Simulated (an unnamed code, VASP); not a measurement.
# P (blue phosphorene 3 layers, AB): VASP beside the unnamed code, part 2 of 2

Wanted: the spread between two codes on one cell, functional and k mesh. Of the first pair: The structure shown is the start of the unnamed-code relaxation below; VASP solves that cell, so the two are compared at the walk's first step.

VASP 6.6.1 and the unnamed code.

So far: The structure; the unnamed code: relaxation, PBE with D3(BJ); VASP: single point, PBE with D3(BJ), start cell, pair 1.

**3. VASP: single point, PBE with D3(BJ), start cell, pair 1 (continued)**

Level of this step: PBE with D3(BJ); plane waves and PAW (P) (VASP).

Numbers of over 12 decimals in the logs are rounded to 6 here.

OUTCAR, selected parts (step 3):

```text
ion  position               nearest neighbor table
   1  0.667  0.333  0.401-   2 2.26   2 2.26   2 2.26
   2  0.333  0.667  0.425-   1 2.26   1 2.26   1 2.26
   3  1.000  1.000  0.488-   4 2.26   4 2.26   4 2.26
   4  0.667  0.333  0.512-   3 2.26   3 2.26   3 2.26
   5  0.667  0.333  0.575-   6 2.26   6 2.26   6 2.26
   6  0.333  0.667  0.599-   5 2.26   5 2.26   5 2.26

  LATTYP: Found a hexagonal cell.
 ALAT       =     3.2800000000
 C/A-ratio  =    15.6158536585

 Subroutine GETGRP returns: Found  6 space group operations
 (whereof  6 operations were pure point group operations)

The static configuration has the point symmetry C_3v.

 Found     19 irreducible k-points:

   k-points           NKPTS =     19   k-points in BZ     NKDIM =     19   number of bands    NBANDS=     21

   dimension x,y,z NGX =    24 NGY =   24 NGZ =  336
   dimension x,y,z NGXF=    48 NGYF=   48 NGZF=  672

   ENCUT  =  400.0 eV  29.40 Ry    5.42 a.u.   5.35  5.35 83.53*2*pi/ulx,y,z

   NELECT =      30.0000    total number of electrons

 k-points in reciprocal lattice and weights: Automatic mesh
   0.00000000  0.00000000  0.00000000       0.007
   0.08333333 -0.00000000  0.00000000       0.042
   0.16666667  0.00000000  0.00000000       0.042
   0.25000000  0.00000000  0.00000000       0.042
   0.33333333 -0.00000000  0.00000000       0.042
   0.41666667 -0.00000000  0.00000000       0.042
   0.50000000  0.00000000  0.00000000       0.021
   0.08333333  0.08333333  0.00000000       0.042
   0.16666667  0.08333333  0.00000000       0.083
[...]
0.33333333  0.25000000  0.00000000       0.083
   0.33333333  0.33333333  0.00000000       0.014

 dipolmoment           0.000000      0.000000     -0.000463 electrons x Angstroem

 average (electrostatic) potential at core
       1 -91.4958       2 -91.4974       3 -91.5109       4 -91.5004       5 -91.5245
       6 -91.5356

 E-fermi :  -2.0355

 k-point     1 :       0.0000    0.0000    0.0000
  band No.  band energies     occupation
    ...
     11      -3.5569      2.00000
     12      -3.5569      2.00000
     13      -3.5496      2.00000
     14      -3.5496      2.00000
     15      -2.3271      1.99416
     16       0.3065      0.00000
     17       0.3555      0.00000
     18       0.3584      0.00000
     19       0.3993      0.00000
     20       0.4475      0.00000
    ...

 k-point     2 :       0.0833   -0.0000    0.0000
  band No.  band energies     occupation
    ...
     11      -3.8639      2.00000
     12      -3.8124      2.00000
     13      -3.7871      2.00000
     14      -3.6413      2.00000
     15      -2.2947      1.98886
     16       0.0464      0.00000
     17       0.1425      0.00000
     18       0.2248      0.00000
     19       0.6563      0.00000
     20       0.7647      0.00000
    ...

 k-point     3 :       0.1667    0.0000    0.0000
  band No.  band energies     occupation
    ...
     11      -4.4038      2.00000
     12      -4.3522      2.00000
     13      -4.3148      2.00000
     14      -3.5004      2.00000
     15      -2.2914      1.98812
     16      -0.6476      0.00000
     17      -0.4804      0.00000
     18      -0.4196      0.00000
     19       1.2363      0.00000
     20       1.3986      0.00000
    ...

 Edisp (eV)   -1.72133

  Total      -1.27303    -1.27303     1.13866     0.00000     0.00000     0.00000
  in kB      -4.27397    -4.27397     3.82285     0.00000     0.00000     0.00000
  external pressure =       -1.58 kB  Pullay stress =        0.00 kB

  energy-cutoff  :      400.00
  volume of cell :      477.22
      direct lattice vectors                 reciprocal lattice vectors
     3.280000000  0.000000000  0.000000000     0.304878049  0.176021444  0.000000000
    -1.640000000  2.840563000  0.000000000     0.000000000  0.352042887  0.000000000
     0.000000000  0.000000000 51.220000000     0.000000000  0.000000000  0.019523624

 POSITION                                       TOTAL-FORCE (eV/Angst)
 -----------------------------------------------------------------------------------
      1.64000      0.94685     20.55000         0.000000      0.000000      0.134411
      0.00000      1.89371     21.79000         0.000000     -0.000000     -0.133992
      1.64000      2.84056     24.99000         0.000000     -0.000000      0.054000
      1.64000      0.94685     26.23000        -0.000000     -0.000000     -0.486261
      1.64000      0.94685     29.43000         0.000000     -0.000000      0.430744
      0.00000      1.89371     30.67000        -0.000000      0.000000      0.001099
 -----------------------------------------------------------------------------------
    total drift:                               -0.000000      0.000442      0.000003

  FREE ENERGIE OF THE ION-ELECTRON SYSTEM (eV)
  ---------------------------------------------------
  free  energy   TOTEN  =       -33.6215115644 eV

  energy  without entropy=      -33.6203411406  energy(sigma->0) =      -33.62092635

 vacuum level on the upper side and lower side of the slab         2.734         2.743

 total charge
# of ion       s       p       d       tot
------------------------------------------
    1        1.096   1.354   0.000   2.451
    2        1.099   1.353   0.000   2.452
    3        1.101   1.350   0.000   2.451
    4        1.103   1.356   0.000   2.459
    5        1.103   1.355   0.000   2.458
    6        1.098   1.350   0.000   2.448
--------------------------------------------------
tot          6.600   8.119   0.000  14.718

[... 3 further parts left out ...]
```

**4. Comparison**

Known differences besides the potentials themselves: the unnamed code cuts the interaction across the vacuum, VASP repeats the sheet with a dipole correction (LDIPOL); the cutoff is 420 eV in the unnamed code and 400 eV in VASP. Total energies have different zeros and are not compared.

Forces (eV/Å; atoms numbered as in POSCAR):

```
atom       unnamed x, y, z          VASP x, y, z
  P1   0.000, 0.000, 0.051   0.000, 0.000, 0.134
  P2  0.000, 0.000, -0.049  0.000, 0.000, -0.134
  P3  0.000, 0.000, -0.030   0.000, 0.000, 0.054
  P4  0.000, 0.000, -0.399  0.000, 0.000, -0.486
  P5   0.000, 0.000, 0.342   0.000, 0.000, 0.431
  P6   0.000, 0.000, 0.085   0.000, 0.000, 0.001
```

The forces differ by 49 meV/Å r.m.s., which is 30.8 % of the r.m.s. force of 0.160 eV/Å (both taken over all components). Where the cell holds vacuum, a pressure given here is an average over it and none of the material.

**5. The unnamed code: relaxation, PBE with D3(BJ)**

This run makes the geometry at which the two programs are then compared.

The structure compared here is the end of the unnamed-code relaxation.

This is the run of step 2 again, met here at its other cell.

**6. VASP: single point, PBE with D3(BJ), relaxed cell, pair 2**

The same cell, functional, mesh and smearing now go to VASP, with its own data sets.

The input, INCAR:

```
SYSTEM = P
PREC = Accurate
ENCUT = 400
EDIFF = 1E-06
NELM = 120
ISMEAR = -1
SIGMA = 0.05
LREAL = .FALSE.
ALGO = Normal
GGA = PE
IVDW = 12
NBANDS = 21
LORBIT = 11
LWAVE = .FALSE.
LCHARG = .FALSE.
ISIF = 2
LDIPOL = .TRUE.
IDIPOL = 3
DIPOL = 0.5 0.5 0.5
LVHAR = .TRUE.
LASPH = .TRUE.
GGA_COMPAT = .FALSE.
EFERMI = MIDGAP
NELMDL = -8
KPAR = 2
```

The input, POSCAR:

```
P
1.0
    3.2533959541      0.0000000000      0.0000000000
   -1.6266979770      2.8175235448      0.0000000000
    0.0000000000      0.0000000000     51.2200000002
P
6
Direct
    0.6666666667      0.3333333333      0.3952969813
    0.3333333334      0.6666666666      0.4195784215
    0.0000000000      1.0000000000      0.4844203520
    0.6666666667      0.3333333333      0.5087005715
    0.6666666667      0.3333333333      0.5838409696
    0.3333333334      0.6666666666      0.6081627041
```

The input, KPOINTS:

```
Automatic mesh
0
Gamma
12 12 1
0 0 0
```

Potentials, in the order of the species: P (PBE family, release 64).

On the command line:

```
mpirun -np 2 vasp_std
```

What it wrote:

```text
[banner, memory and clock lines left out]
running    2 mpi-ranks, on    1 nodes
[...]
LDA part: xc-table for (Slater+PW92), standard interpolation
 [... a notice as in an earlier step ...]

 POSCAR, INCAR and KPOINTS ok, starting setup
[...]
entering main loop
       N       E                     dE             d eps       ncg     rms          rms(c)
DAV:   1     0.197940236333E+03    0.19794E+03   -0.83181E+03   830   0.815E+02
DAV:   2    -0.687640434155E+01   -0.20482E+03   -0.19350E+03  1192   0.169E+02
DAV:   3    -0.316138912414E+02   -0.24737E+02   -0.24385E+02   962   0.691E+01
DAV:   4    -0.323683780800E+02   -0.75449E+00   -0.74986E+00  1108   0.151E+01
[...]
DAV:  23    -0.320946879231E+02   -0.31764E-05   -0.52712E-08   523   0.104E-03    0.960E-04
DAV:  24    -0.320946919529E+02   -0.40298E-05   -0.66769E-08   585   0.750E-04    0.333E-04
DAV:  25    -0.320946926639E+02   -0.71099E-06   -0.12144E-08   498   0.379E-04
   1 F= -.33737495E+02 E0= -.33737492E+02  d E =-.592183E-05
```

Hardware: 2 MPI ranks of AMD EPYC 7R13 (Zen 3), shared host.

From OUTCAR (step 6):

```text
 Edisp (eV)   -1.64280

  Total      -0.22778    -0.22778    -0.33117    -0.00000     0.00000    -0.00000
  in kB      -0.77730    -0.77730    -1.13009    -0.00000     0.00000    -0.00000
  external pressure =       -0.89 kB  Pullay stress =        0.00 kB

 POSITION                                       TOTAL-FORCE (eV/Angst)
 -----------------------------------------------------------------------------------
      1.62670      0.93917     20.24711        -0.000000     -0.000000      0.087102
      0.00000      1.87835     21.49081         0.000000     -0.000000     -0.087693
      0.00000      0.00000     24.81201        -0.000000     -0.000000      0.089148
      1.62670      0.93917     26.05564         0.000000      0.000000     -0.090271
      1.62670      0.93917     29.90433         0.000000      0.000000      0.090640
      0.00000      1.87835     31.15009        -0.000000      0.000000     -0.088926
 -----------------------------------------------------------------------------------
    total drift:                               -0.000000      0.000000      0.000630

  FREE ENERGIE OF THE ION-ELECTRON SYSTEM (eV)
  ---------------------------------------------------
  free  energy   TOTEN  =       -33.7374949112 eV

  energy  without entropy=      -33.7374889893  energy(sigma->0) =      -33.73749195

[... 1 part as in an earlier step ...]

[... 2 further parts left out ...]
[key lines of the parts left out:]
E-fermi :  -2.1679
```

**7. Side by side**

Compared:

```
              quantity  unnamed  VASP  difference
gap on the k mesh (eV)   1.026  1.065      -0.039
```

Forces (eV/Å; atoms numbered as in POSCAR):

```
atom       unnamed x, y, z          VASP x, y, z
  P1  0.000, 0.000, -0.001   0.000, 0.000, 0.087
  P2   0.000, 0.000, 0.002  0.000, 0.000, -0.088
  P3   0.000, 0.000, 0.000   0.000, 0.000, 0.089
  P4  0.000, 0.000, -0.002  0.000, 0.000, -0.090
  P5   0.000, 0.000, 0.002   0.000, 0.000, 0.091
  P6   0.000, 0.000, 0.000  0.000, 0.000, -0.089
```

The forces differ by 51 meV/Å r.m.s., where the r.m.s. force is 0.001 eV/Å in the unnamed code and 0.051 eV/Å in VASP: the atoms lie near their places of rest in the unnamed code, so a percentage would say little (all taken over all components). A gap on the mesh is an upper bound, since the band edges may lie between its points. Where the cell holds vacuum, a pressure given here is an average over it and none of the material.

**8. What came out**

- r.m.s. force difference (single point, PBE with D3(BJ), start cell, pair 1): 49 meV/Å
- r.m.s. force difference (single point, PBE with D3(BJ), relaxed cell, pair 2): 51 meV/Å

What this shows: The r.m.s. force difference is 51 meV/Å (single point, PBE with D3(BJ), relaxed cell, pair 2), beyond the 12 meV/Å picked in this series as the mark of a large difference. What causes the difference of the single point, PBE with D3(BJ), start cell, pair 1 pair stays open here. What causes the difference of the single point, PBE with D3(BJ), relaxed cell, pair 2 pair stays open here. How closely two codes agree says nothing of how well the functional describes the real material.

[Lines on the potential files, build, host, timing and source positions are cut from VASP's logs without a mark.]

[Logs are printed without paths, hosts, clocks, repeated set-up lines and the standing remarks that a program may print on its own settings, such as how far it seeks lower states.]

[Hosts, paths, dates, database ids (printed as entryN), source tags and the programs' standing remarks are cut or masked in the printed files.]

[VASP runs that did not converge can be left out without a line of their own.]
